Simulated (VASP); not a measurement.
A convergence study with VASP on Mg2Ge (antifluorite): one setting is varied, all else stays as given below, so the limit is that of these other settings. The cell's lengths are 1 % over those of the tabulated start and one atom is moved, so it is off equilibrium.

```
Mg2Ge
1.0
    0.00000     3.22695     3.22695
    3.22695     0.00000     3.22695
    3.22695     3.22695     0.00000
Mg Ge
2 1
Cartesian
  1.61347   1.61347   1.61347
  4.84042   4.84042   4.84043
  0.06060   0.00000   0.00000
```

All values below come from PBE GGA, VASP's PBE PAW potentials (set 64) (plane waves; VASP). The tightest run used: 1000 eV cut-off, 7×7×7 Γ-centred mesh, Gaussian smearing of 0.050 eV, potentials Mg Ge_d.

Gaps are read on the run's mesh, which can miss a band edge.

```json
[
 {"setting": "ENCUT = 150", "E (eV/atom)": "5.7519", "pressure (GPa)": "-376.68", "gap on the mesh (eV)": "0.408", "plane waves": "295"},
 {"setting": "ENCUT = 200", "E (eV/atom)": "-2.1892", "pressure (GPa)": "-49.07", "gap on the mesh (eV)": "0.295", "plane waves": "444"},
 {"setting": "ENCUT = 250", "E (eV/atom)": "-2.7473", "pressure (GPa)": "-7.44", "gap on the mesh (eV)": "0.301", "plane waves": "612"}
]
```

**Question.** These are the cheaper rows. Estimate the results at ENCUT = 1000, and how far the last row shown lies from them.

**Answer.** 
```
quantity              tightest run  last row shown is off by
--------------------  ------------  ------------------------
E (eV/atom)                -2.7801                    0.0328
pressure (GPa)               -0.83                     -6.61
gap on the mesh (eV)         0.304                    -0.004
```

Left out are rungs that failed or repeat a setting and relaxations that didn't move; long series are thinned to 24 rows.

The compound is Mg2Ge in the antifluorite structure. The cell was not relaxed at this level, it is distorted from the ideal structure.
